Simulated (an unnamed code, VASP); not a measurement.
**AlGaN2 (GaN/AlN (10-10)): VASP beside the unnamed code**

Aim: how closely do two programs agree when they are given the same cell, functional and k mesh?

Program: the unnamed code. Level of theory: plane waves, with VASP 6.6.1 beside it; single point at LDA. Results are calculated unless marked as measured.

## Step 1: Set-up

The cell holds 32 atoms: 8 Ga, 16 N and 8 Al. Its edges and angles: a = 3.158 Å, b = 5.148 Å, c = 21.404 Å, α = 90.0°, β = 90.0°, γ = 90.0°. It derives from GaN. As first built, before any earlier steps moved the atoms (in the runner's words): superlattice of 16 atoms of GaN and 16 of AlN on the GaN lattice. The structure's axis is c.

As a file:

```xyz
32
Lattice="3.1577 0.0000 0.0000 0.0000 5.1479 0.0000 0.0000 0.0000 21.4044" Properties=species:S:1:pos:R:3 pbc="T T T"
Ga    0.0000    0.0120   21.3948
Ga    0.0000    2.5824    1.7953
Ga    1.5789    0.0054    2.7176
Ga    1.5789    2.5760    4.5241
Ga    0.0000    0.0021    5.4420
Ga    0.0000    2.5794    7.2484
Ga    1.5789    0.0085    8.1707
Ga    1.5789    2.5859    9.9757
N     0.0000    1.9737   21.3653
N     0.0000    4.5245    1.8079
N     1.5789    1.9450    2.7073
N     1.5789    4.5143    4.5326
N     0.0000    1.9404    5.4334
N     0.0000    4.5190    7.2587
N     1.5789    1.9505    8.1581
N     1.5789    4.5476   10.0051
N     0.0000    1.9146   10.8779
N     0.0000    4.5140   12.6311
N     1.5789    1.9460   13.4822
N     1.5789    4.5246   15.2609
N     0.0000    1.9506   16.1095
N     0.0000    4.5200   17.8883
N     1.5789    1.9400   18.7393
N     1.5789    4.4886   20.4925
Al    0.0000    0.0065   10.8589
Al    0.0000    2.5830   12.6316
Al    1.5789    0.0106   13.4859
Al    1.5789    2.5881   15.2542
Al    0.0000    0.0141   16.1162
Al    0.0000    2.5845   17.8846
Al    1.5789    0.0090   18.7388
Al    1.5789    2.5805   20.5116
```

## Step 2: unnamed code: single point, LDA

The unnamed code runs on its default PAW (the set named soft_2) files.

A single point gives forces, pressure and levels at one fixed geometry, so differences don't come from the geometry; what else differs is listed under the comparison.

File input.yaml:

```yaml
crystal:
  lattice:
    - [3.157704748, 0.0, 0.0]
    - [0.0, 5.147912183, 0.0]
    - [0.0, 0.0, 21.4043803807]
  atoms:
    - { symbol: Ga, position: [0.0, 0.0023235815, 0.999550234] }
    - { symbol: Ga, position: [0.0, 0.5016499079, 0.0838746262] }
    - { symbol: Ga, position: [0.5, 0.0010498093, 0.1269663798] }
    - { symbol: Ga, position: [0.5, 0.5004038204, 0.2113611809] }
    - { symbol: Ga, position: [0.0, 0.0004038204, 0.2542457811] }
    - { symbol: Ga, position: [0.0, 0.5010498093, 0.3386405822] }
    - { symbol: Ga, position: [0.5, 0.0016499079, 0.3817323358] }
    - { symbol: Ga, position: [0.5, 0.5023235815, 0.466056728] }
    - { symbol: "N", position: [0.0, 0.3833935257, 0.9981760431] }
    - { symbol: "N", position: [0.0, 0.8788936744, 0.0844644594] }
    - { symbol: "N", position: [0.5, 0.3778315347, 0.1264852459] }
    - { symbol: "N", position: [0.5, 0.8769216528, 0.2117623557] }
    - { symbol: "N", position: [0.0, 0.3769216528, 0.2538446073] }
    - { symbol: "N", position: [0.0, 0.8778315347, 0.3391217171] }
    - { symbol: "N", position: [0.5, 0.3788936744, 0.3811425026] }
    - { symbol: "N", position: [0.5, 0.8833935257, 0.4674309199] }
    - { symbol: "N", position: [0.0, 0.3719271998, 0.5082086171] }
    - { symbol: "N", position: [0.0, 0.8768602774, 0.5901179671] }
    - { symbol: "N", position: [0.5, 0.3780161984, 0.6298790621] }
    - { symbol: "N", position: [0.5, 0.8789158634, 0.7129809061] }
    - { symbol: "N", position: [0.0, 0.3789158634, 0.7526270199] }
    - { symbol: "N", position: [0.0, 0.8780161984, 0.8357288629] }
    - { symbol: "N", position: [0.5, 0.3768602774, 0.8754899589] }
    - { symbol: "N", position: [0.5, 0.8719271998, 0.9573993089] }
    - { symbol: Al, position: [0.0, 0.0012707928, 0.507319517] }
    - { symbol: Al, position: [0.0, 0.5017513166, 0.5901417926] }
    - { symbol: Al, position: [0.5, 0.0020528838, 0.6300520408] }
    - { symbol: Al, position: [0.5, 0.5027379612, 0.7126694992] }
    - { symbol: Al, position: [0.0, 0.0027379612, 0.7529384258] }
    - { symbol: Al, position: [0.0, 0.5020528838, 0.8355558852] }
    - { symbol: Al, position: [0.5, 0.0017513166, 0.8754661334] }
    - { symbol: Al, position: [0.5, 0.5012707928, 0.958288409] }
hamiltonian:
  xc: lda
  pseudopotentials: { kind: paw }
kpoints:
  mp_grid: { grid: [7, 5, 1] }
scf:
  occupations: { method: gaussian, width: 0.05 }
  n_extra_bands: 12
output:
  forces: true
  eigenvalues: true
  write_density: true
  write_potential: true
  elf: true
  volumetric_format: npy
```

The run is started by

```console
$ dft run input.yaml --threads 8 --pin off --max-ram 18432MiB --backend cpu --events-out ev --progress --plain --runs-dir out
```

Numbers of over 12 decimals in the logs are rounded to 6 here.

The log of the run:

```text
Warning: the atoms were moved onto the symmetric positions of the space group found under crystal.symmetry.tolerance 1.0e-5 (fractional; no operation is sought that the atoms, as they stand in a round, miss by more than twice it, and no atom is moved by as much as it), and the run uses the moved positions. Before a round's move an operation carried an atom to 1.03e-5 Å from where it should land, the largest such dist [...]
scf.n_extra_bands = 12 over 104 filled bands (N_el = 208.0): the run solves 116 bands
Engine: dft, aarch64-unknown-linux-gnu
Pseudopotentials: kind: paw
Pseudopotential: Ga, paw, valence charge 13, recommended cutoff 420 eV (normal), Ga.paw
Pseudopotential: N, paw, valence charge 5, recommended cutoff 420 eV (normal), N.paw
Pseudopotential: Al, paw, valence charge 3, recommended cutoff 420 eV (normal), Al.paw
Functional definition: SPW92
  exchange = slater_x
  correlation = pw_c
Crystal: 32 atoms, lattice volume = 347.941 Å³
Basis set: ecut = 420 eV, 6785 PW (Γ)
Bands: 116, of which v1, the nominal top of the filled ones, is band 104 counted from 1 (103 counted from 0)
Symmetry: 4 space group operations
Space group: Pmn21 (ITA 31), of the structure as read, at distance tolerance 7.0e-5 Å
k-points: 12 of 35 (time reversal used)
Non-local potential: Ga, projectors of the file, l = 0: 2, l = 1: 2, l = 2: 3, l = 3: 1
Non-local potential: N, projectors of the file, l = 0: 2, l = 1: 2, l = 2: 1
Non-local potential: Al, projectors of the file, l = 0: 2, l = 1: 2, l = 2: 1
PAW form: soft (Blöchl's): semilocal exchange-correlation on the pseudo side does not see the compensation charge
PAW frozen core: Ga, regenerated for the run's functional, and the local potential with it (the file was generated under x = pbe(κ = 0.804, μ = 0.219515), c = pbe(β = 0.066725))
PAW frozen core: N, regenerated for the run's functional, and the local potential with it (the file was generated under x = pbe(κ = 0.804, μ = 0.219515), c = pbe(β = 0.066725))
PAW frozen core: Al, regenerated for the run's functional, and the local potential with it (the file was generated under x = pbe(κ = 0.804, μ = 0.219515), c = pbe(β = 0.066725))
PAW one-centre angular grid: Ga, 590 points (default); XC on 64 Gauss nodes
PAW one-centre angular grid: N, 110 points (default); XC on 64 Gauss nodes
PAW one-centre angular grid: Al, 110 points (default); XC on 64 Gauss nodes
Initial density: superposition of atomic densities (neutral atoms: chi_scale 0, normalization atom), corrected by the library's trained network
Initial wavefunctions: pseudopotential atomic-orbital guess
Functional: x = slater, c = lda
SCF iter   1: F=—  HF=-39775.339356 eV  |F-HF|=—  |Δ(HF+E_count)|=         —  Δρ=1.16e-2  dr2=5.12e-1  ethr=1.77e-3  ⟨swp⟩=5.8  Hψ=6031  notcnv=0
preconditioner: auto → Resta (q_TF=auto, 2.504 Å⁻¹)  ε∞=5.2  [insulator: Δε(μ)=2.549 eV  Ē_g=13.937 eV  σ=0.050 eV  W_gap=1.00  n_scr=102 (ndim 8)  ℏωp=28.7 eV  f_vac=0.000  D(μ)=0.00/eV (n_scr^D=0)  ε∞_Penn≈5.2]
SCF iter   2: F=—  HF=-39775.196691 eV  |F-HF|=—  |Δ(HF+E_count)|=   1.43e-1  Δρ=3.42e-3  dr2=3.40e-2  ethr=2.46e-4  ⟨swp⟩=2.0  Hψ=2294  notcnv=0  defer=68
SCF iter   3: F=—  HF=-39775.187737 eV  |F-HF|=—  |Δ(HF+E_count)|=   8.95e-3  Δρ=1.54e-3  dr2=6.64e-3  ethr=1.64e-5  ⟨swp⟩=2.2  Hψ=1568  notcnv=0  defer=68
SCF iter   4: F=—  HF=-39775.185495 eV  |F-HF|=—  |Δ(HF+E_count)|=   2.24e-3  Δρ=2.15e-4  dr2=1.39e-4  ethr=3.19e-6  ⟨swp⟩=2.0  Hψ=1821  notcnv=0  defer=68
SCF iter   5: F=—  HF=-39775.185499 eV  |F-HF|=—  |Δ(HF+E_count)|=   3.44e-6  Δρ=1.40e-4  dr2=6.16e-5  ethr=6.70e-8  ⟨swp⟩=2.0  Hψ=2568  notcnv=0  defer=68
SCF iter   6: F=—  HF=-39775.185649 eV  |F-HF|=—  |Δ(HF+E_count)|=   1.51e-4  Δρ=2.44e-5  dr2=2.43e-6  ethr=2.96e-8  ⟨swp⟩=2.0  Hψ=2629  notcnv=0  defer=68
SCF iter   7: F=—  HF=-39775.185649 eV  |F-HF|=—  |Δ(HF+E_count)|=   3.63e-7  Δρ=1.15e-5  dr2=4.20e-7  ethr=1.17e-9  ⟨swp⟩=2.0  Hψ=2032  notcnv=0  defer=68
SCF iter   8: F=-39775.185649 eV  HF=-39775.185649 eV  |F-HF|=5.20e-8  |Δ(HF+E_count)|=   9.60e-8  Δρ=3.64e-6  dr2=5.04e-8  ethr=4.81e-11  ⟨swp⟩=13.9  Hψ=10675  notcnv=0
SCF 1 converged in 8 iterations: F = -39775.185649 eV  dr2 = 5.04e-8
  greatest PAW one-centre occupation: 0.996 electrons in one spin orbital (limit 2), on the Ga atom at site 7 (counted from 0), in its partial waves of l = 2
SCF converged after 8 iterations
Free energy (F): -39775.185649 eV
Harris-Foulkes:  -39775.185649 eV  (|F-HF|=5.20e-8)
Internal energy: -39775.185649 eV  (E = F + TS)
E sigma→0 (E₀):  -39775.185649 eV
Fermi energy:    9.747433 eV
--- Per-component energies (eV) ---
  E_band       = -44.805182
  E_kinetic    = 3246.110892
  E_local      = -45609.151511  (includes V_loc(G=0)·N_el)
  E_nonlocal   = 4279.997960
  E_hartree    = 21848.276817
  E_xc         = -1827.360878
  E_vxc        = -1934.316561  (∫ρ·V_xc dr)
  E_paw        = -20775.659259  (= ΣΔE_a)
  E_vpaw       = -3723.989607  (= ΣTr[D̂ρ^β])
  E_aug_tail   = 0.000724  (compensation charges beyond the density's cutoff)
  E_ewald      = -952.954670
  E_core_change = 15.554276  (= ΣΔE_core)
  E_smearing   = -0.000000  (= −TS)
  E_closure    = -0.000000  (closes the sum)
  Σ components = -39775.185649   (vs F -39775.185649, Δ=0.00e0)
--- Forces (eV/Å), atoms counted from 1 ---
  atom   1  Ga     0.00000000     0.01081118    -0.04046119
  atom   2  Ga     0.00000000     0.02283490     0.03098841
  atom   3  Ga     0.00000000     0.04299403    -0.04737847
  atom   4  Ga     0.00000000     0.03627989     0.05533911
  atom   5  Ga     0.00000000     0.03627989    -0.05533911
  atom   6  Ga     0.00000000     0.04299403     0.04737847
  atom   7  Ga     0.00000000     0.02283490    -0.03098841
  atom   8  Ga     0.00000000     0.01081118     0.04046119
  atom   9  N      0.00000000    -0.02707780    -0.01968485
  atom  10  N      0.00000000    -0.00964050     0.04268020
  atom  11  N      0.00000000    -0.00957386    -0.06296252
  atom  12  N      0.00000000    -0.00926831     0.04209006
  atom  13  N      0.00000000    -0.00926831    -0.04209006
  atom  14  N      0.00000000    -0.00957386     0.06296252
  atom  15  N      0.00000000    -0.00964050    -0.04268020
  atom  16  N      0.00000000    -0.02707780     0.01968485
  atom  17  N      0.00000000    -0.01120171    -0.07743660
  atom  18  N      0.00000000    -0.02697860     0.05171823
  atom  19  N      0.00000000    -0.02821049    -0.04191570
  atom  20  N     -0.00000000    -0.02424649     0.05672259
  atom  21  N     -0.00000000    -0.02424649    -0.05672259
  atom  22  N      0.00000000    -0.02821049     0.04191570
  atom  23  N      0.00000000    -0.02697860    -0.05171823
  atom  24  N      0.00000000    -0.01120171     0.07743660
  atom  25  Al     0.00000000     0.02520348    -0.03128743
  atom  26  Al     0.00000000     0.01033246     0.05386125
  atom  27  Al    -0.00000000    -0.00087090    -0.04528815
  atom  28  Al     0.00000000    -0.00138224     0.05729450
  atom  29  Al     0.00000000    -0.00138224    -0.05729450
  atom  30  Al    -0.00000000    -0.00087090     0.04528815
  atom  31  Al     0.00000000     0.01033246    -0.05386125
  atom  32  Al     0.00000000     0.02520348     0.03128743
  max |Σ_I F_I| component: 1.01e-5 eV/Å
--- Band table (eV; the first three rows and the last of 12) ---
  k-point 0: bands = [... 100 lower, 8.1809, 8.3063, 8.3840, 8.4490, 11.0459, 12.0292, 12.3074, 13.2513, ... 8 higher]
  k-point 1: bands = [... 100 lower, 7.9008, 8.0504, 8.2337, 8.3335, 11.7868, 12.4840, 12.7342, 12.8916, ... 8 higher]
  k-point 2: bands = [... 100 lower, 7.7484, 7.7642, 7.9979, 8.0450, 12.6083, 12.8711, 12.8894, 12.9498, ... 8 higher]
  k-point 11: bands = [... 100 lower, 7.0139, 7.0245, 7.0768, 7.0915, 12.7257, 12.7423, 13.2119, 13.2319, ... 8 higher]
```

Elapsed: 22 s, on 8 threads of Arm Neoverse N1, shared host; peak memory 1.8 GiB.

## Step 3: VASP: single point, LDA

The same cell, functional (in two slightly different forms), mesh and smearing now go to VASP, with its own data sets and cutoff.

Lines of VASP's logs that name or quote its potential files are left out.

File INCAR:

```
SYSTEM = AlGaN2
PREC = Accurate
ENCUT = 520
EDIFF = 1E-06
NELM = 120
ISMEAR = 0
SIGMA = 0.05
LREAL = Auto
ALGO = Normal
GGA = CA
NBANDS = 128
LASPH = .TRUE.
LORBIT = 11
LWAVE = .FALSE.
LCHARG = .TRUE.
KPAR = 4
NCORE = 2
LVHAR = .TRUE.
NEDOS = 1500
```

File POSCAR:

```
AlGaN2
1.0
    3.1577047480      0.0000000000      0.0000000000
    0.0000000000      5.1479121830      0.0000000000
    0.0000000000      0.0000000000     21.4043803807
Ga N Al
8 16 8
Direct
    0.0000000000      0.0023235815      0.9995502340
    0.0000000000      0.5016499079      0.0838746262
    0.5000000000      0.0010498093      0.1269663798
    0.5000000000      0.5004038204      0.2113611809
    0.0000000000      0.0004038204      0.2542457811
    0.0000000000      0.5010498093      0.3386405822
    0.5000000000      0.0016499079      0.3817323358
    0.5000000000      0.5023235815      0.4660567280
    0.0000000000      0.3833935257      0.9981760431
    0.0000000000      0.8788936744      0.0844644594
    0.5000000000      0.3778315347      0.1264852459
    0.5000000000      0.8769216528      0.2117623557
    0.0000000000      0.3769216528      0.2538446073
    0.0000000000      0.8778315347      0.3391217171
    0.5000000000      0.3788936744      0.3811425026
    0.5000000000      0.8833935257      0.4674309199
    0.0000000000      0.3719271998      0.5082086171
    0.0000000000      0.8768602774      0.5901179671
    0.5000000000      0.3780161984      0.6298790621
    0.5000000000      0.8789158634      0.7129809061
    0.0000000000      0.3789158634      0.7526270199
    0.0000000000      0.8780161984      0.8357288629
    0.5000000000      0.3768602774      0.8754899589
    0.5000000000      0.8719271998      0.9573993089
    0.0000000000      0.0012707928      0.5073195170
    0.0000000000      0.5017513166      0.5901417926
    0.5000000000      0.0020528838      0.6300520408
    0.5000000000      0.5027379612      0.7126694992
    0.0000000000      0.0027379612      0.7529384258
    0.0000000000      0.5020528838      0.8355558852
    0.5000000000      0.0017513166      0.8754661334
    0.5000000000      0.5012707928      0.9582884090
```

File KPOINTS:

```
Automatic mesh
0
Gamma
7 5 1
0 0 0
```

The projector-augmented-wave data sets are Ga_d, N and Al (LDA family, release 64).

The run is started by

```console
$ mpirun -np 8 vasp_std
```

The log of the run:

```text
[banner, memory and clock lines left out]
running    8 mpi-ranks, on    1 nodes
[...]
LDA part: xc-table for (Slater(with rela. corr.)+CA(PZ))
 , standard interpolation
 POSCAR, INCAR and KPOINTS ok, starting setup
[...]
entering main loop
       N       E                     dE             d eps       ncg     rms          rms(c)
DAV:   1     0.303426841812E+04    0.30343E+04   -0.81342E+04  3584   0.247E+03
DAV:   2     0.644309702340E+03   -0.23900E+04   -0.22060E+04  3080   0.786E+02
DAV:   3    -0.180797115299E+03   -0.82511E+03   -0.77165E+03  4112   0.279E+02
DAV:   4    -0.271813063415E+03   -0.91016E+02   -0.89312E+02  3584   0.102E+02
[...]
DAV:  15    -0.242612208577E+03    0.18213E-05   -0.74007E-05  4912   0.121E-01    0.187E-02
DAV:  16    -0.242612202443E+03    0.61338E-05   -0.55272E-05  4360   0.405E-02    0.526E-03
DAV:  17    -0.242612202985E+03   -0.54140E-06   -0.97955E-06  3400   0.294E-02
   1 F= -.24261220E+03 E0= -.24261220E+03  d E =-.178736E-10
```

Parts of OUTCAR (step 3):

```text
  Total       -9.4698213    -15.8076933      2.6559191      0.0000000      0.0000000      0.0000000
  in kB      -43.6060807    -72.7903444     12.2298215      0.0000000      0.0000000      0.0000000
  external PRESSURE =     -34.7222012 kB  Pullay stress =       0.0000000 kB

 POSITION                                       TOTAL-FORCE (eV/Angst)
 -----------------------------------------------------------------------------------
      0.00000      0.01196     21.39475         0.000000      0.015955     -0.045049
      0.00000      2.58245      1.79528         0.000000      0.027611      0.032178
      1.57885      0.00540      2.71764         0.000000      0.046189     -0.045497
      1.57885      2.57603      4.52406         0.000000      0.041883      0.057464
      0.00000      0.00208      5.44197         0.000000      0.041883     -0.057464
      0.00000      2.57936      7.24839         0.000000      0.046189      0.045497
      1.57885      0.00849      8.17074         0.000000      0.027611     -0.032178
      1.57885      2.58592      9.97566         0.000000      0.015955      0.045049
      0.00000      1.97368     21.36534         0.000000     -0.015836     -0.047505
      0.00000      4.52447      1.80791         0.000000     -0.012615      0.044315
      1.57885      1.94504      2.70734         0.000000     -0.013361     -0.065612
      1.57885      4.51432      4.53264         0.000000     -0.012175      0.043921
      0.00000      1.94036      5.43339         0.000000     -0.012175     -0.043921
      0.00000      4.51900      7.25869         0.000000     -0.013361      0.065612
[...]
-----------------------------------------------------------------------------------
    total drift:                                0.000000      0.023400     -0.036270

  FREE ENERGIE OF THE ION-ELECTRON SYSTEM (eV)
  ---------------------------------------------------
  free  energy   TOTEN  =      -242.6122029846 eV

  energy  without entropy=     -242.6122029846  energy(sigma->0) =     -242.61220298

[... 3 further parts left out ...]
[key lines of the parts left out:]
E-fermi :   5.9592
```

The run ends at a pressure of -3.47 GPa, with forces up to 0.072 eV/Å.

## Step 4: Comparison

Known differences besides the potentials themselves: the two LDA forms differ slightly; the cutoff is 420 eV in the unnamed code and 520 eV in VASP (PREC = Accurate, projectors in real space); VASP's log shows a relativistic correction to its local exchange, the unnamed code's none. Total energies have different zeros and are not compared.

Compared:

| quantity | unnamed code | VASP | difference |
| --- | --- | --- | --- |
| gap on the k mesh (eV) | 2.597 | 2.611 | -0.014 |

Forces on 8 of the 32 atoms, those with the largest forces and the largest differences (eV/Å; atoms numbered as in POSCAR):

| atom | unnamed code x, y, z | VASP x, y, z |
| --- | --- | --- |
| Ga4 | 0.000, 0.036, 0.055 | 0.000, 0.042, 0.057 |
| Ga5 | 0.000, 0.036, -0.055 | 0.000, 0.042, -0.057 |
| N16 | 0.000, -0.027, 0.020 | 0.000, -0.016, 0.048 |
| N17 | 0.000, -0.011, -0.077 | 0.000, -0.035, -0.059 |
| N20 | 0.000, -0.024, 0.057 | 0.000, -0.034, 0.064 |
| N21 | 0.000, -0.024, -0.057 | 0.000, -0.034, -0.064 |
| N23 | 0.000, -0.027, -0.052 | 0.000, -0.036, -0.058 |
| N24 | 0.000, -0.011, 0.077 | 0.000, -0.035, 0.059 |

The forces differ by 7.6 meV/Å r.m.s., which is 22.2 % of the r.m.s. force of 0.03 eV/Å (both taken over all components). A gap on the mesh is an upper bound, since the band edges may lie between its points.

## Step 5: Outcome

| Item | Value |
| --- | --- |
| r.m.s. force difference (single point, LDA) | 7.6 meV/Å |

**Reading.** The r.m.s. force difference is 7.6 meV/Å (single point, LDA), within the 12 meV/Å picked in this series as the mark of a large difference. How closely two codes agree says nothing of how well the functional describes the real material.

[Lines on the potential files, build, host, timing and source positions are cut from VASP's logs without a mark.]

[Logs are printed without paths, hosts, clocks, repeated set-up lines and the standing remarks that a program may print on its own settings, such as how far it seeks lower states.]

[Hosts, paths, dates, database ids (printed as entryN), source tags and the programs' standing remarks are cut or masked in the printed files.]
